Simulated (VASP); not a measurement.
A convergence study with VASP on Y (space group no. 194 when undisturbed): a few settings are varied, all else stays as given below, so the limit is that of these other settings. One atom is moved off its site, so that forces are finite.

```
CELL_PARAMETERS angstrom
      1.81953    -3.15151     0.00000
      1.81953     3.15151     0.00000
      0.00000     0.00000     5.71281
ATOMIC_POSITIONS crystal
  Y  0.33333 0.66667 0.25875
  Y  0.66667 0.33333 0.75000
```

Calculation: PBE GGA, VASP's PBE PAW potentials (set 64) (plane waves; VASP). The last row used: 300 eV cut-off, 10×10×6 Γ-centred mesh, Gaussian smearing of 0.10 eV, potentials Y_sv.

```
setting        E (eV/atom)  pressure (GPa)  largest force (eV/Å)  irreducible k-points
-------------  -----------  --------------  --------------------  --------------------
EDIFF = 1E-01      -6.4343            8.19                 0.166                    72
EDIFF = 1E-02      -6.4300            0.87                 0.176                    72
EDIFF = 1E-03      -6.4300               …                     …                    72
EDIFF = 1E-04      -6.4299           -0.21                 0.178                    72
EDIFF = 1E-05      -6.4299               …                 0.178                    72
EDIFF = 1E-06      -6.4299           -0.18                 0.178                    72
EDIFF = 1E-07      -6.4299           -0.18                 0.178                    72
EDIFF = 1E-08      -6.4299           -0.18                 0.178                    72
EDIFF = 1E-10      -6.4299           -0.18                 0.178                    72
EDIFF = 1E-12      -6.4299           -0.18                 0.178                    72
```

**Question.** Complete the blanks.

**Answer.** 
- EDIFF = 1E-05, pressure (GPa): -0.23
- EDIFF = 1E-03, pressure (GPa): 0.75
- EDIFF = 1E-03, largest force (eV/Å): 0.177

Left out are rungs that failed or repeat a setting and relaxations that didn't move; long series are thinned to 24 rows.

The structure is a typed Y crystal (space group no. 194). The cell was not relaxed at this level, it is distorted from the ideal structure.
